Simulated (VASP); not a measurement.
Consider the following.

```xyz
4
Lattice="1.2527 -2.1697 0.0000 1.2527 2.1697 0.0000 0.0000 0.0000 6.8224" Properties=species:S:1:pos:R:3 pbc="T T T"
B      1.2527     0.7232     1.7056
B      1.2527    -0.7232     5.1168
N      1.2527    -0.7232     1.7056
N      1.2527     0.7232     5.1168
```

Level of theory: PBEsol GGA, VASP's PBE PAW potentials (set 64) (plane waves; VASP). Settings: 600 eV cut-off, 18×18×6 Γ-centred mesh, Gaussian smearing of 0.050 eV, potentials B N.

Without a dispersion term in the relaxation, distances and binding between the weakly bound layers, chains or molecules are unreliable, and so is what depends on them.

Each row applies one change to this cell, which was relaxed at other settings and keeps the small stress of the first row; at a fixed cut-off the stress holds a Pulay part, so it need not integrate to ΔE exactly. Stress is in GPa, positive when the cell is compressed; gaps are those on the k-mesh, and 0.00 means metallic.

| change | ΔE (meV/atom) | σxx | σyy | σzz | largest shear component, with its sign (GPa) | gap (eV) |
|---|---|---|---|---|---|---|
| none | 0.0 | -0.10 | -0.10 | 0.13 | 0.00 | 4.18 |
| shear strain γ_xy = +2.0 % with the ions relaxed | 3.8 | -0.08 | 0.04 | 0.12 | -6.56 | 4.07 |
| shear strain γ_xy = -2.0 % with the ions relaxed | 3.8 | -0.08 | 0.04 | 0.12 | 6.56 | 4.07 |
| shear strain γ_xy = +2.5 % with the ions relaxed | 5.9 | -0.07 | 0.12 | 0.12 | -8.20 | 4.04 |
| shear strain γ_xy = -2.5 % with the ions relaxed | 5.9 | -0.07 | 0.12 | 0.12 | 8.20 | 4.04 |
| shear strain γ_xy = +3.0 % with the ions relaxed | 8.5 | -0.06 | 0.22 | 0.12 | -9.84 | 4.01 |
| shear strain γ_xy = -3.0 % with the ions relaxed | 8.5 | -0.06 | 0.22 | 0.12 | 9.84 | 4.01 |

Failed runs are left out, and for metals the shear rows, which the mesh's noise covers.

The compound is BN in the hex structure.
